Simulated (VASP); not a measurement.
Output of a VASP run:

### OUTCAR
```
 ion  position               nearest neighbor table
   1  0.667  0.333  0.862-   3 2.22   3 2.22   3 2.22   5 2.48   5 2.48   5 2.48   2 3.02   2 3.02
                             2 3.02
   2  0.333  0.667  0.138-   3 2.22   3 2.22   3 2.22   4 2.48   4 2.48   4 2.48   1 3.02   1 3.02
                             1 3.02
   3  0.000  0.000  0.000-   1 2.22   2 2.22   1 2.22   2 2.22   1 2.22   2 2.22
   4  0.667  0.333  0.328-   2 2.48   2 2.48   2 2.48
   5  0.333  0.667  0.672-   1 2.48   1 2.48   1 2.48
  LATTYP: Found a hexagonal cell.
 ALAT       =     3.2408564962
 C/A-ratio  =     2.6517589993
 Subroutine PRICEL returns:
 Original cell was already a primitive cell.
 Subroutine GETGRP returns: Found 12 space group operations
The static configuration has the point symmetry D_3d.
The dynamic configuration has the point symmetry D_3d.
The overall configuration has the point symmetry D_3d.
 Subroutine INISYM returns: Found 12 space group operations
 Subroutine IBZKPT returns following result:
 Found     50 irreducible k-points:

 Following reciprocal coordinates:
            Coordinates               Weight
  0.000000  0.000000  0.000000      1.000000
  0.100000 -0.000000  0.000000      6.000000
  0.200000 -0.000000  0.000000      6.000000
  0.300000 -0.000000  0.000000      6.000000
  0.400000  0.000000  0.000000      6.000000
  0.500000 -0.000000  0.000000      3.000000
  0.100000  0.100000  0.000000      6.000000
  0.200000  0.100000  0.000000     12.000000
  0.300000  0.100000  0.000000     12.000000
  0.400000  0.100000  0.000000     12.000000
  0.200000  0.200000  0.000000      6.000000
  0.300000  0.200000  0.000000     12.000000
  0.400000  0.200000  0.000000      6.000000
  0.300000  0.300000  0.000000      6.000000
  0.000000  0.000000  0.250000      2.000000
  0.100000 -0.000000  0.250000      6.000000
  0.000000  0.100000  0.250000      6.000000
  0.200000 -0.000000  0.250000      6.000000
  0.000000  0.200000  0.250000      6.000000
  0.300000 -0.000000  0.250000      6.000000
  0.000000  0.300000  0.250000      6.000000
  0.400000  0.000000  0.250000      6.000000
  0.000000  0.400000  0.250000      6.000000
  0.500000 -0.000000  0.250000      6.000000
  0.100000  0.100000  0.250000     12.000000
  0.200000  0.100000  0.250000     12.000000
 -0.100000  0.300000  0.250000     12.000000
  0.300000  0.100000  0.250000     12.000000
 -0.100000  0.400000  0.250000     12.000000
  0.400000  0.100000  0.250000     12.000000
 -0.100000  0.500000  0.250000     12.000000
  0.200000  0.200000  0.250000     12.000000
  0.300000  0.200000  0.250000     12.000000
 -0.200000  0.500000  0.250000     12.000000
  0.400000  0.200000  0.250000     12.000000
  0.300000  0.300000  0.250000     12.000000
  0.000000  0.000000  0.500000      1.000000
  0.100000 -0.000000  0.500000      6.000000
  0.200000 -0.000000  0.500000      6.000000
  0.300000 -0.000000  0.500000      6.000000
   k-points           NKPTS =     50   k-points in BZ     NKDIM =     50   number of bands    NBANDS=     50
   number of dos      NEDOS =    301   number of ions     NIONS =      5
   total plane-waves  NPLWV =  36864
   dimension x,y,z NGX =    24 NGY =   24 NGZ =   64
   dimension x,y,z NGXF=    48 NGYF=   48 NGZF=  128
   ions per type =               2   1   2
   PREC   = accura    normal or accurate (medium, high low for compatibility)
   ISTART =      0    job   : 0-new  1-cont  2-samecut
   ICHARG =      2    charge: 1-file 2-atom 10-const
   ISPIN  =      1    spin polarized calculation?
   LNONCOLLINEAR =      T non collinear calculations
   LSORBIT =      T    spin-orbit coupling
   INIWAV =      1    electr: 0-lowe 1-rand  2-diag
   ENCUT  =  520.0 eV  38.22 Ry    6.18 a.u.   6.03  6.03 15.98*2*pi/ulx,y,z
   NELM   =    100;   NELMIN=  2; NELMDL= -5     # of ELM steps
   EDIFF  = 0.1E-05   stopping-criterion for ELM
   LREAL  =      F    real-space projection
...
```

### OSZICAR
```
       N       E                     dE             d eps       ncg     rms          rms(c)
DAV:   1     0.465142367815E+03    0.46514E+03   -0.22282E+04  5016   0.167E+03
DAV:   2    -0.393373387119E+01   -0.46908E+03   -0.45963E+03  6326   0.625E+02
DAV:   3    -0.474686873217E+02   -0.43535E+02   -0.42802E+02  8192   0.148E+02
DAV:   4    -0.505271842117E+02   -0.30585E+01   -0.30331E+01  8456   0.346E+01
DAV:   5    -0.507162853442E+02   -0.18910E+00   -0.18822E+00  8200   0.795E+00    0.181E+01
DAV:   6    -0.455308501283E+02    0.51854E+01   -0.32384E+01  7432   0.345E+01    0.846E+00
DAV:   7    -0.454107325431E+02    0.12012E+00   -0.28125E+00  7656   0.105E+01    0.393E+00
DAV:   8    -0.454057848306E+02    0.49477E-02   -0.37678E-01  7648   0.400E+00    0.211E+00
DAV:   9    -0.454001903174E+02    0.55945E-02   -0.63193E-02  6920   0.187E+00    0.532E-01
DAV:  10    -0.454015263793E+02   -0.13361E-02   -0.25224E-02  8176   0.928E-01    0.366E-01
DAV:  11    -0.454011421687E+02    0.38421E-03   -0.27201E-03  7152   0.339E-01    0.154E-01
DAV:  12    -0.454011416195E+02    0.54913E-06   -0.10396E-03  7192   0.211E-01    0.394E-02
DAV:  13    -0.454011342121E+02    0.74074E-05   -0.90100E-05  7608   0.782E-02    0.180E-02
DAV:  14    -0.454011372670E+02   -0.30548E-05   -0.22060E-05  7392   0.438E-02    0.928E-03
DAV:  15    -0.454011369387E+02    0.32825E-06   -0.64022E-06  6328   0.160E-02
   1 F= -.45401137E+02 E0= -.45399612E+02  d E =-.305045E-02  mag=    -0.0000    -0.0000    -0.0000
       N       E                     dE             ncg
```

**OUTCAR**
```
------------------------ aborting loop because EDIFF is reached ----------------------------------------
  FORCE on cell =-STRESS in cart. coord.  units (eV):
  Direction    XX          YY          ZZ          XY          YZ          ZX
  --------------------------------------------------------------------------------------
  Total        0.0530329      0.0530329      0.0630933      0.0000000     -0.0000000     -0.0000000
  in kB        1.0869561      1.0869561      1.2931526      0.0000000     -0.0000000     -0.0000000
  external PRESSURE =       1.1556882 kB  Pullay stress =       0.0000000 kB
  volume of cell :       78.17
      direct lattice vectors                 reciprocal lattice vectors
     3.240856496  0.000000000  0.000000000     0.308560407  0.178147430  0.000000000
    -1.620428248  2.806664115  0.000000000     0.000000000  0.356294861  0.000000000
     0.000000000  0.000000000  8.593970379     0.000000000  0.000000000  0.116360652
  FREE ENERGIE OF THE ION-ELECTRON SYSTEM (eV)
  ---------------------------------------------------
  free  energy   TOTEN  =       -45.4011369387 eV

  energy  without entropy=      -45.3980864883  energy(sigma->0) =      -45.39961171

 Ion:    1  E_soc:     -0.1667841

 Ion:    2  E_soc:     -0.1667841

 Ion:    3  E_soc:     -0.0000885

 Ion:    4  E_soc:     -0.0025575

 Ion:    5  E_soc:     -0.0025575
```
(Selected blocks of OUTCAR.)

File POSCAR:
```
Nb2CS2
1
    3.2408564962     0.0000000000     0.0000000000
   -1.6204282481     2.8066641154     0.0000000000
    0.0000000000     0.0000000000     8.5939703791
Nb C S
2 1 2
Direct
  0.6666670000   0.3333330000   0.8620304389
  0.3333330000   0.6666670000   0.1379695611
  0.0000000000   0.0000000000   0.0000000000
  0.6666670000   0.3333330000   0.3280720607
  0.3333330000   0.6666670000   0.6719279393
```

### Question
Write an INCAR and KPOINTS that could have produced this output.

### Answer
Several could match; the one computed here: the input of the run itself, PBEsol GGA with spin-orbit coupling, plane waves, VASP's PBE PAW potentials (set 64).

### INCAR
```
SYSTEM = Nb2CS2
PREC = Accurate
ENCUT = 520
EDIFF = 1E-6
NELM = 100
ALGO = Normal
LREAL = .FALSE.
LASPH = .TRUE.
ISMEAR = 0
SIGMA = 0.05
GGA = PS
LMAXMIX = 4
LWAVE = .FALSE.
LCHARG = .FALSE.
LSORBIT = .TRUE.
MAGMOM = 0 0 0 0 0 0 0 0 0 0 0 0 0 0 0
GGA_COMPAT = .FALSE.
```

File KPOINTS:
```
Regular mesh
0
G
  10 10 4
```

KPOINTS_OPT:
```
k-points along high-symmetry lines
5
Line-mode
Reciprocal
  0.000000   0.000000   0.000000 ! GAMMA
  0.500000   0.000000   0.000000 ! M

  0.500000   0.000000   0.000000 ! M
  0.333333   0.333333   0.000000 ! K

  0.333333   0.333333   0.000000 ! K
  0.000000   0.000000   0.000000 ! GAMMA

  0.000000   0.000000   0.000000 ! GAMMA
  0.000000   0.000000   0.500000 ! A

  0.000000   0.000000   0.500000 ! A
  0.500000   0.000000   0.500000 ! L

  0.500000   0.000000   0.500000 ! L
  0.333333   0.333333   0.500000 ! H

  0.333333   0.333333   0.500000 ! H
  0.000000   0.000000   0.500000 ! A

  0.500000   0.000000   0.500000 ! L
  0.500000   0.000000   0.000000 ! M

  0.333333   0.333333   0.500000 ! H
  0.333333   0.333333   0.000000 ! K
```

POTCAR, in this order: Nb_sv C S (PBE.64 set). Program: vasp_ncl.

Without a dispersion term in the relaxation, distances and binding between the weakly bound layers, chains or molecules are unreliable, and so is what depends on them.

The structure comes from a computed database's Nb2CS2 entry (P-3m1); how it stands against other phases isn't given here. It was relaxed first, which changed the volume by -11 %.
